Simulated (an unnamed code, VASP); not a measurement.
# Cross-check of Lu (Lu(0001)) between VASP and the unnamed code

Aim: how closely do two programs agree when they are given the same cell, functional and k mesh? The structure shown is the end of the VASP relaxation below.

Main program and level: unnamed code; plane waves, with VASP 6.6.1 beside it; single point at PBEsol.

### 1. The starting structure

The cell holds 8 atoms: 8 Lu. Its edges and angles: a = 3.449 Å, b = 3.449 Å, c = 33.708 Å, α = 90.0°, β = 90.0°, γ = 60.0°. It derives from Lu. As first built, before any earlier steps moved the atoms (in the runner's words): 8 layers of hcp Lu, cut at this functional's lattice. Vacuum lies along c.

### 2. VASP: relaxation, PBEsol

This run makes the geometry at which the two programs are then compared.

Lines of VASP's logs that name or quote its potential files are left out.

INCAR

```
SYSTEM = Lu
PREC = Normal
ENCUT = 320
EDIFF = 1E-05
NELM = 120
ISMEAR = 1
SIGMA = 0.15
LREAL = .FALSE.
ALGO = Fast
GGA = PS
NBANDS = 124
LORBIT = 11
LWAVE = .FALSE.
LCHARG = .FALSE.
KPAR = 4
IBRION = 2
NSW = 40
ISIF = 2
EDIFFG = -0.03
POTIM = 0.4
MAXMIX = 40
```

POSCAR

```
Lu
1.0
    3.4493720039      0.0000000000      0.0000000000
    1.7246860020      2.9872437825      0.0000000000
    0.0000000000      0.0000000000     33.7077781772
Lu
8
Direct
    0.6666666700      0.6666666700      0.2225005700
    0.0000000000      0.0000000000      0.3017861200
    0.6666666700      0.6666666700      0.3810716700
    0.0000000000      0.0000000000      0.4603572200
    0.6666666700      0.6666666700      0.5396427800
    0.0000000000      0.0000000000      0.6189283300
    0.6666666700      0.6666666700      0.6982138800
    0.0000000000      0.0000000000      0.7774994300
```

KPOINTS

```
Automatic mesh
0
Gamma
12 12 1
0 0 0
```

The projector-augmented-wave data sets are Lu (PBE family, release 64).

Run with:

```sh
$ mpirun -np 4 vasp_std
```

Numbers of over 12 decimals in the logs are rounded to 6 here.

The program printed:

```text
[banner, memory and clock lines left out]
running    4 mpi-ranks, on    1 nodes
 distrk:  each k-point on    1 cores,    4 groups
 distr:  one band on    1 cores,    1 groups

 POSCAR found type information on POSCAR Lu
 POSCAR found :  1 types and       8 ions
|                                                                             |
|               ----> ADVICE to this user running VASP <----                  |
|                                                                             |
|     You enforced a specific xc type in the INCAR file but a different       |
|     [... a line on the potential file left out ...]
|     I HOPE YOU KNOW WHAT YOU ARE DOING!                                     |
|                                                                             |

 LDA part: xc-table for (Slater+PW92), standard interpolation
 POSCAR, INCAR and KPOINTS ok, starting setup
 FFT: planning ... GRIDC
 FFT: planning ... GRID_SOFT
 FFT: planning ... GRID
 WAVECAR not read
 entering main loop
       N       E                     dE             d eps       ncg     rms          rms(c)
DAV:   1     0.298314172328E+04    0.29831E+04   -0.37017E+04  5916   0.395E+03
DAV:   2     0.652918087707E+03   -0.23302E+04   -0.20684E+04  5848   0.106E+03
DAV:   3     0.552548125720E+02   -0.59766E+03   -0.57594E+03  4964   0.299E+02
DAV:   4    -0.293307692662E+02   -0.84586E+02   -0.81775E+02  5656   0.958E+01
DAV:   5    -0.403099974864E+02   -0.10979E+02   -0.10796E+02  6632   0.283E+01    0.129E+01
RMM:   6    -0.866680353632E+02   -0.46358E+02   -0.25976E+01  8135   0.144E+01    0.211E+01
RMM:   7    -0.382083389657E+02    0.48460E+02   -0.46110E+00  7923   0.703E+00    0.618E+00
RMM:   8    -0.401040937182E+02   -0.18958E+01   -0.37120E+00  8089   0.548E+00    0.516E+00
RMM:   9    -0.376849789440E+02    0.24191E+01   -0.20204E+00  8347   0.392E+00    0.137E+00
RMM:  10    -0.377608112988E+02   -0.75832E-01   -0.12253E+00  8581   0.263E+00    0.107E+00
RMM:  11    -0.377843824586E+02   -0.23571E-01   -0.64424E-01  8586   0.194E+00    0.878E-01
RMM:  12    -0.378260114466E+02   -0.41629E-01   -0.43018E-01  8601   0.163E+00    0.443E-01
RMM:  13    -0.378605164869E+02   -0.34505E-01   -0.26158E-01  8598   0.132E+00    0.517E-01
RMM:  14    -0.378654313458E+02   -0.49149E-02   -0.16647E-01  8597   0.114E+00    0.119E-01
[...]
RMM:  28    -0.379147910310E+02   -0.70495E-03   -0.70307E-03  8289   0.302E-01    0.218E-02
RMM:  29    -0.379153797055E+02   -0.58867E-03   -0.58831E-03  7987   0.284E-01    0.923E-03
RMM:  30    -0.379159195137E+02   -0.53981E-03   -0.55142E-03  7956   0.269E-01    0.628E-03
RMM:  31    -0.379163712272E+02   -0.45171E-03   -0.46363E-03  7926   0.255E-01    0.985E-03
RMM:  32    -0.379167950555E+02   -0.42383E-03   -0.43765E-03  7866   0.244E-01    0.707E-03
RMM:  33    -0.379171568639E+02   -0.36181E-03   -0.37574E-03  7808   0.232E-01    0.625E-03
RMM:  34    -0.379174986476E+02   -0.34178E-03   -0.35581E-03  7723   0.222E-01    0.895E-03
RMM:  35    -0.379177962881E+02   -0.29764E-03   -0.31125E-03  7688   0.212E-01    0.159E-02
WARNING in EDDRMM: call to ZHEGV failed, returncode =   8  4     63
RMM:  36    -0.379180766754E+02   -0.28039E-03   -0.29406E-03  7655   0.203E-01    0.126E-02
RMM:  37    -0.379183246406E+02   -0.24797E-03   -0.26121E-03  7611   0.195E-01    0.800E-03
RMM:  38    -0.379185580965E+02   -0.23346E-03   -0.24657E-03  7538   0.187E-01    0.535E-03
RMM:  39    -0.379187672644E+02   -0.20917E-03   -0.22188E-03  7467   0.180E-01    0.351E-03
RMM:  40    -0.379189634829E+02   -0.19622E-03   -0.20858E-03  7397   0.173E-01    0.383E-03
[...]
RMM:  43    -0.379194611437E+02   -0.15300E-03   -0.16443E-03  7080   0.154E-01    0.217E-03
RMM:  44    -0.379196037204E+02   -0.14258E-03   -0.15372E-03  7038   0.149E-01    0.334E-03
RMM:  45    -0.379197359157E+02   -0.13220E-03   -0.14306E-03  6900   0.143E-01    0.400E-03
RMM:  46    -0.379198586844E+02   -0.12277E-03   -0.13351E-03  6890   0.139E-01    0.462E-03
RMM:  47    -0.379199734196E+02   -0.11474E-03   -0.12520E-03  6795   0.134E-01    0.539E-03
RMM:  48    -0.379200799587E+02   -0.10654E-03   -0.11678E-03  6815   0.130E-01    0.561E-03
RMM:  49    -0.379201803851E+02   -0.10043E-03   -0.11045E-03  6659   0.126E-01    0.674E-03
RMM:  50    -0.379202734238E+02   -0.93039E-04   -0.10284E-03  6546   0.122E-01    0.779E-03
RMM:  51    -0.379203616685E+02   -0.88245E-04   -0.97820E-04  6486   0.119E-01    0.914E-03
RMM:  52    -0.379204435966E+02   -0.81928E-04   -0.91298E-04  6465   0.116E-01    0.101E-02
RMM:  53    -0.379205216597E+02   -0.78063E-04   -0.87226E-04  6424   0.112E-01    0.109E-02
RMM:  54    -0.379205940907E+02   -0.72431E-04   -0.81340E-04  6374   0.109E-01    0.117E-02
RMM:  55    -0.379206633848E+02   -0.69294E-04   -0.78070E-04  6336   0.107E-01    0.125E-02
RMM:  56    -0.379207276999E+02   -0.64315E-04   -0.72765E-04  6643   0.104E-01    0.891E-03
[...]
RMM: 104    -0.379219153368E+02   -0.84375E-05   -0.12004E-04  4974   0.446E-02    0.112E-02
RMM: 105    -0.379219234527E+02   -0.81160E-05   -0.11541E-04  4874   0.440E-02    0.111E-02
RMM: 106    -0.379219312681E+02   -0.78154E-05   -0.11243E-04  5402   0.440E-02    0.910E-03
RMM: 107    -0.379219389009E+02   -0.76328E-05   -0.11072E-04  4900   0.434E-02    0.931E-03
RMM: 108    -0.379219460876E+02   -0.71866E-05   -0.10578E-04  4788   0.429E-02    0.944E-03
RMM: 109    -0.379219531567E+02   -0.70691E-05   -0.10418E-04  4796   0.424E-02    0.945E-03
RMM: 110    -0.379219600445E+02   -0.68879E-05   -0.10151E-04  4796   0.420E-02    0.950E-03
RMM: 111    -0.379219668234E+02   -0.67788E-05   -0.99743E-05  4873   0.417E-02
   1 F= -.37921967E+02 E0= -.37919988E+02  d E =-.379220E+02
 curvature:   0.00 expect dE= 0.000E+00 dE for cont linesearch  0.000E+00
 trial: gam= 0.00000 g(F)=  0.136E-02 g(S)=  0.000E+00 ort = 0.000E+00 (trialstep = 0.100E+01)
 search vector abs. value=  0.136E-02
 bond charge predicted
       N       E                     dE             d eps       ncg     rms          rms(c)
DAV:   1    -0.379200997353E+02    0.18603E-02   -0.22546E-01  5304   0.151E+00    0.139E-01
RMM:   2    -0.379230192463E+02   -0.29195E-02   -0.33961E-02  6851   0.646E-01    0.104E-01
RMM:   3    -0.379232553439E+02   -0.23610E-03   -0.55421E-03  7089   0.284E-01    0.691E-02
RMM:   4    -0.379233864758E+02   -0.13113E-03   -0.16897E-03  8043   0.132E-01    0.723E-02
WARNING in EDDRMM: call to ZHEGV failed, returncode =   8  4     48
RMM:   5    -0.379234517511E+02   -0.65275E-04   -0.68543E-04  7699   0.899E-02    0.754E-02
RMM:   6    -0.379234436924E+02    0.80588E-05   -0.33791E-04  7172   0.672E-02    0.605E-02
RMM:   7    -0.379234649477E+02   -0.21255E-04   -0.20429E-04  6473   0.495E-02    0.533E-02
RMM:   8    -0.379234827353E+02   -0.17788E-04   -0.13668E-04  5822   0.407E-02    0.574E-02
RMM:   9    -0.379235162022E+02   -0.33467E-04   -0.13393E-04  5403   0.368E-02    0.641E-02
RMM:  10    -0.379235533180E+02   -0.37116E-04   -0.10897E-04  5380   0.340E-02    0.714E-02
RMM:  11    -0.379235528303E+02    0.48772E-06   -0.78440E-05  4942   0.282E-02
   2 F= -.37923553E+02 E0= -.37921518E+02  d E =-.158601E-02
 trial-energy change:   -0.001586  1 .order   -0.001122   -0.001360   -0.000885
 step:   2.8647(harm=  2.8647)  dis= 0.01149  next Energy=   -37.923914 (dE=-0.195E-02)
 bond charge predicted
       N       E                     dE             d eps       ncg     rms          rms(c)
DAV:   1    -0.379162237129E+02    0.73296E-02   -0.76606E-01  5096   0.284E+00    0.258E-01
RMM:   2    -0.379238221405E+02   -0.75984E-02   -0.81869E-02  7172   0.958E-01    0.212E-01
RMM:   3    -0.379247781383E+02   -0.95600E-03   -0.12185E-02  8103   0.319E-01    0.189E-01
RMM:   4    -0.379251495047E+02   -0.37137E-03   -0.36027E-03  8002   0.178E-01    0.187E-01
RMM:   5    -0.379252998425E+02   -0.15034E-03   -0.14556E-03  7679   0.121E-01    0.186E-01
RMM:   6    -0.379251067956E+02    0.19305E-03   -0.11153E-03  7558   0.115E-01    0.150E-01
RMM:   7    -0.379251881052E+02   -0.81310E-04   -0.49049E-04  7295   0.747E-02    0.143E-01
RMM:   8    -0.379252407940E+02   -0.52689E-04   -0.33397E-04  6897   0.619E-02    0.150E-01
RMM:   9    -0.379252471957E+02   -0.64017E-05   -0.26426E-04  6710   0.561E-02    0.166E-01
RMM:  10    -0.379252446153E+02    0.25805E-05   -0.19252E-04  6580   0.516E-02    0.186E-01
RMM:  11    -0.379251542840E+02    0.90331E-04   -0.17036E-04  6397   0.465E-02    0.183E-01
WARNING in EDDRMM: call to ZHEGV failed, returncode =   6  3    100
RMM:  12    -0.379251164449E+02    0.37839E-04   -0.15351E-04  5824   0.379E-02    0.175E-01
RMM:  13    -0.379250837249E+02    0.32720E-04   -0.13057E-04  5625   0.339E-02    0.169E-01
WARNING in EDDRMM: call to ZHEGV failed, returncode =   6  3     95
RMM:  14    -0.379250838503E+02   -0.12541E-06   -0.91673E-05  5024   0.274E-02
   3 F= -.37925084E+02 E0= -.37923042E+02  d E =-.311703E-02
 curvature:  -1.43 expect dE=-0.107E-03 dE for cont linesearch -0.690E-04
 trial: gam=-0.13313 g(F)=  0.750E-04 g(S)=  0.000E+00 ort = 0.256E-03 (trialstep = 0.137E+01)
 search vector abs. value=  0.309E-04
 reached required accuracy - stopping structural energy minimisation
```

Hardware: 4 MPI ranks of Intel Xeon Platinum 8488C (Sapphire Rapids), shared host.

Parts of OUTCAR (step 2):

```text
ion  position               nearest neighbor table
   1  0.667  0.667  0.223-   2 3.33   2 3.33   2 3.33
   2  0.000  0.000  0.302-   3 3.33   1 3.33   3 3.33   1 3.33   3 3.33   1 3.33
   3  0.667  0.667  0.381-   2 3.33   4 3.33   2 3.33   4 3.33   2 3.33   4 3.33
   4  0.000  0.000  0.460-   3 3.33   3 3.33   3 3.33   5 3.33   5 3.33   5 3.33
   5  0.667  0.667  0.540-   6 3.33   6 3.33   6 3.33   4 3.33   4 3.33   4 3.33
   6  0.000  0.000  0.619-   7 3.33   5 3.33   7 3.33   5 3.33   7 3.33   5 3.33
   7  0.667  0.667  0.698-   6 3.33   8 3.33   6 3.33   8 3.33   6 3.33   8 3.33
   8  0.000  0.000  0.777-   7 3.33   7 3.33   7 3.33

  LATTYP: Found a hexagonal cell.
 ALAT       =     3.4493720039
 C/A-ratio  =     9.7721492894

 Subroutine GETGRP returns: Found 12 space group operations
 (whereof  6 operations were pure point group operations)

The static configuration has the point symmetry C_3v.
 The point group associated with its full space group is D_3d.

 Found     19 irreducible k-points:

   k-points           NKPTS =     19   k-points in BZ     NKDIM =     19   number of bands    NBANDS=    124

   dimension x,y,z NGX =    16 NGY =   16 NGZ =  150
   dimension x,y,z NGXF=    32 NGYF=   32 NGZF=  300

   ENCUT  =  320.0 eV  23.52 Ry    4.85 a.u.   5.03  5.03 49.17*2*pi/ulx,y,z

   NELECT =     200.0000    total number of electrons

 k-points in reciprocal lattice and weights: Automatic mesh
   0.00000000  0.00000000  0.00000000       0.007
   0.08333333  0.00000000  0.00000000       0.042
   0.16666667  0.00000000  0.00000000       0.042
   0.25000000  0.00000000  0.00000000       0.042
   0.33333333  0.00000000  0.00000000       0.042
   0.41666667  0.00000000  0.00000000       0.042
   0.50000000  0.00000000  0.00000000       0.021
   0.16666667  0.08333333  0.00000000       0.042
   0.25000000  0.08333333  0.00000000       0.083
[...]
-0.41666667  0.25000000  0.00000000       0.083
  -0.33333333  0.33333333  0.00000000       0.014

 average (electrostatic) potential at core
       1 -37.5406       2 -36.8515       3 -36.9916       4 -36.9948       5 -36.9949
       6 -36.9915       7 -36.8512       8 -37.5400

 E-fermi :   0.3295

 k-point     1 :       0.0000    0.0000    0.0000
  band No.  band energies     occupation
    ...
     92      -4.2600      2.00000
     93      -3.8047      2.00000
     94      -3.1197      2.00000
     95      -2.5646      2.00000
     96      -2.2514      2.00000
     97       0.4012      0.28471
     98       0.4041      0.26259
     99       1.1959     -0.00000
    100       4.5013      0.00000
    101       4.9610      0.00000
    ...

 k-point     2 :       0.0833    0.0000    0.0000
  band No.  band energies     occupation
    ...
     92      -4.2657      2.00000
     93      -3.6426      2.00000
     94      -2.9556      2.00000
     95      -2.3935      2.00000
     96      -2.0752      2.00000
     97       0.4247      0.13033
     98       0.4300      0.10216
     99       4.1415      0.00000
    100       4.7300      0.00000
    101       4.9791      0.00000
    ...

 k-point     3 :       0.1667    0.0000    0.0000
  band No.  band energies     occupation
    ...
     92      -3.8481      2.00000
     93      -3.1955      2.00000
     94      -2.5076      2.00000
     95      -1.9271      2.00000
     96      -1.5954      2.00000
     97       0.4131      0.20005
     98       0.4357      0.07475
     99       0.6405     -0.01253
    100       0.6561     -0.00866
    101       2.6281     -0.00000
    ...

  Total        2.6796995      2.6796995      4.6891797      0.0000000      0.0000000      0.0000000
  in kB       12.3610637     12.3610637     21.6305036      0.0000000      0.0000000      0.0000000
  external PRESSURE =      15.4508770 kB  Pullay stress =       0.0000000 kB

  energy-cutoff  :      320.00
  volume of cell :      347.33
      direct lattice vectors                 reciprocal lattice vectors
     3.449372004  0.000000000  0.000000000     0.289907844 -0.167378372  0.000000000
     1.724686002  2.987243782  0.000000000     0.000000000  0.334756743  0.000000000
     0.000000000  0.000000000 33.707778177     0.000000000  0.000000000  0.029666743

 POSITION                                       TOTAL-FORCE (eV/Angst)
 -----------------------------------------------------------------------------------
      3.44937      1.99150      7.50869         0.000000     -0.000000      0.023303
      0.00000      0.00000     10.16105         0.000000     -0.000000     -0.016775
      3.44937      1.99150     12.84720         0.000000     -0.000000     -0.012002
      0.00000      0.00000     15.51941         0.000000      0.000000     -0.001781
      3.44937      1.99150     18.18837        -0.000000     -0.000000      0.001781
      0.00000      0.00000     20.86058        -0.000000      0.000000      0.012002
      3.44937      1.99150     23.54673        -0.000000      0.000000      0.016775
      0.00000      0.00000     26.19908        -0.000000      0.000000     -0.023303
 -----------------------------------------------------------------------------------
    total drift:                               -0.000220     -0.000127      0.005358

  FREE ENERGIE OF THE ION-ELECTRON SYSTEM (eV)
  ---------------------------------------------------
  free  energy   TOTEN  =       -37.9250838503 eV

  energy  without entropy=      -37.9189583842  energy(sigma->0) =      -37.92304203

 reached required accuracy - stopping structural energy minimisation

 total charge
# of ion       s       p       d       f       tot
--------------------------------------------------
    1        2.390   6.018   0.790  13.956  23.154
    2        2.361   6.054   0.843  13.950  23.208
    3        2.368   6.049   0.842  13.951  23.209
    4        2.367   6.050   0.842  13.951  23.210
    5        2.367   6.050   0.842  13.951  23.210
    6        2.368   6.049   0.842  13.951  23.209
    7        2.361   6.054   0.843  13.950  23.208
    8        2.390   6.018   0.790  13.956  23.154
--------------------------------------------------
tot         18.973  48.343   6.632 111.615 185.563

[... 3 further parts left out ...]
```

CONTCAR:

```
Lu
   1.00000000000000
     3.4493720039000002    0.0000000000000000    0.0000000000000000
     1.7246860020000001    2.9872437824999998    0.0000000000000000
     0.0000000000000000    0.0000000000000000   33.7077781771999980
  Lu
     8
Direct
     0.6666666699999979    0.6666666699999979    0.2227584732862460
     0.0000000000000000    0.0000000000000000    0.3014452436403748
     0.6666666699999979    0.6666666699999979    0.3811346269004859
     0.0000000000000000    0.0000000000000000    0.4604102871909604
     0.6666666699999979    0.6666666699999979    0.5395897128090396
     0.0000000000000000    0.0000000000000000    0.6188653730995141
     0.6666666699999979    0.6666666699999979    0.6985547563596252
     0.0000000000000000    0.0000000000000000    0.7772415267137540
```

The run keeps the 12 symmetry operations of its start, so it cannot find a distortion of lower symmetry.

(Part 1 of 2 ends here.)

[Lines on the potential files, build, host, timing and source positions are cut from VASP's logs without a mark.]

[Logs are printed without paths, hosts, clocks, repeated set-up lines and the standing remarks that a program may print on its own settings, such as how far it seeks lower states.]

[Hosts, paths, dates, database ids (printed as entryN), source tags and the programs' standing remarks are cut or masked in the printed files.]
